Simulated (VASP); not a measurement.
These are vdW-DF2, VASP's PBE PAW potentials (set 64) (plane waves; VASP 6.6.1) values and carry that method's errors.

The input files of a VASP run:

**INCAR**
```
! general
SYSTEM   = TiB2
PREC     = Accurate
ENCUT    = 520
LREAL    = .FALSE.   ! projection in real space or not
LASPH    = .TRUE.
ICHARG   = 11   ! fixed density

! electronic loop
EDIFF    = 1E-7
NELM     = 100   ! most electronic steps
ALGO     = Normal   ! blocked Davidson
LMAXMIX  = 4   ! l cut-off of mixed one-centre charges

! smearing
ISMEAR   = 0   ! Gaussian
SIGMA    = 0.05   ! width (eV)

! functional
GGA      = ML
LUSE_VDW = .TRUE.
AGGAC    = 0.0
ZAB_VDW  = -1.8867

! output
LWAVE    = .FALSE.
LCHARG   = .FALSE.
LORBIT   = 11   ! lm-projected
```

**KPOINTS**
```
k-points along high-symmetry lines
10
Line-mode
Reciprocal
  0.000000   0.000000   0.000000 ! GAMMA
 -0.000000   0.500000   0.000000 ! M

 -0.000000   0.500000   0.000000 ! M
 -0.333333   0.666667   0.000000 ! K

 -0.333333   0.666667   0.000000 ! K
  0.000000   0.000000   0.000000 ! GAMMA

  0.000000   0.000000   0.000000 ! GAMMA
  0.000000   0.000000   0.500000 ! A

  0.000000   0.000000   0.500000 ! A
 -0.000000   0.500000   0.500000 ! L

 -0.000000   0.500000   0.500000 ! L
 -0.333333   0.666667   0.500000 ! H

 -0.333333   0.666667   0.500000 ! H
  0.000000   0.000000   0.500000 ! A

 -0.000000   0.500000   0.500000 ! L
 -0.000000   0.500000   0.000000 ! M

 -0.333333   0.666667   0.500000 ! H
 -0.333333   0.666667   0.000000 ! K
```

File POSCAR:
```
TiB2
3.041030
  0.4999999440  -0.8660253156   0.0000000000
  0.4999999440   0.8660253156   0.0000000000
  0.0000000000   0.0000000000   1.0880764157
Ti B
1 2
Direct
  1.0000000000   1.0000000000   0.0000000000
  0.3333330000   0.6666670000   0.5000000000
  0.6666670000   0.3333330000   0.5000000000
```

POTCAR, in this order: Ti_sv B (PBE.64 set). Program: vasp_std. Read from the step before: CHGCAR.

Output of the run:

**OSZICAR**
```
       N       E                     dE             d eps       ncg     rms          rms(c)
DAV:   1     0.134269130535E+03    0.13427E+03   -0.95566E+03  2340   0.161E+03
DAV:   2    -0.793012283422E+01   -0.14220E+03   -0.13832E+03  2475   0.391E+02
DAV:   3    -0.169725863602E+02   -0.90425E+01   -0.88778E+01  3459   0.913E+01
DAV:   4    -0.172126435841E+02   -0.24006E+00   -0.23827E+00  2722   0.133E+01
DAV:   5    -0.172207692324E+02   -0.81256E-02   -0.81204E-02  3350   0.203E+00
DAV:   6    -0.172208589683E+02   -0.89736E-04   -0.89726E-04  2759   0.198E-01
DAV:   7    -0.172208614823E+02   -0.25140E-05   -0.25135E-05  3402   0.243E-02
DAV:   8    -0.172208615702E+02   -0.87870E-07   -0.88336E-07  2182   0.258E-03
   1 F= -.17220862E+02 E0= -.17219964E+02  d E =-.179572E-02
```

OUTCAR:
```
 val. band max:        9.6372161677   @ k =   0.0000   0.0000   0.4444

 cond. band min:       9.6626283656   @ k =  -0.2222   0.4444   0.0000



 k-point     1 :       0.0000    0.0000    0.0000
  band No.  band energies     occupation
      1     -47.6326      2.00000
      2     -23.9752      2.00000
      3     -23.6498      2.00000
      4     -23.6498      2.00000
      5      -3.5488      2.00000
      6       7.1353      2.00000
      7       7.1931      2.00000
      8       7.1932      2.00000
      9       7.6641      2.00000
     10      11.3309      0.00000
     11      11.3309      0.00000
     12      12.8271      0.00000
     13      12.8271      0.00000

 k-point     2 :       0.0000    0.0556    0.0000
  band No.  band energies     occupation
      1     -47.6311      2.00000
      2     -23.9734      2.00000
      3     -23.6611      2.00000
      4     -23.6523      2.00000
      5      -3.4911      2.00000
      6       7.0228      2.00000
      7       7.0942      2.00000
      8       7.1805      2.00000
      9       7.6976      2.00000
     10      11.3143      0.00000
     11      11.4264      0.00000
     12      12.6246      0.00000
     13      12.6608      0.00000

 k-point     3 :       0.0000    0.1111    0.0000
  band No.  band energies     occupation
      1     -47.6269      2.00000
      2     -23.9680      2.00000
      3     -23.6935      2.00000
      4     -23.6598      2.00000
      5      -3.3193      2.00000
      6       6.5456      2.00000
      7       6.9865      2.00000
      8       7.1389      2.00000
      9       7.7912      2.00000
     10      11.2669      0.00000
     11      11.6893      0.00000
     12      12.1922      0.00000
     13      12.3372      0.00000

 k-point     4 :       0.0000    0.1667    0.0000
  band No.  band energies     occupation
      1     -47.6202      2.00000
      2     -23.9597      2.00000
      3     -23.7430      2.00000
      4     -23.6711      2.00000
...
```

The density is held fixed in this step, so its total energy and stress have no physical meaning.

The compound is TiB2 in the AlB2 type structure. It is a metal: the band edges printed above come only from the sampled points, ten per line, and the small distance between them is no real gap. It was relaxed first.
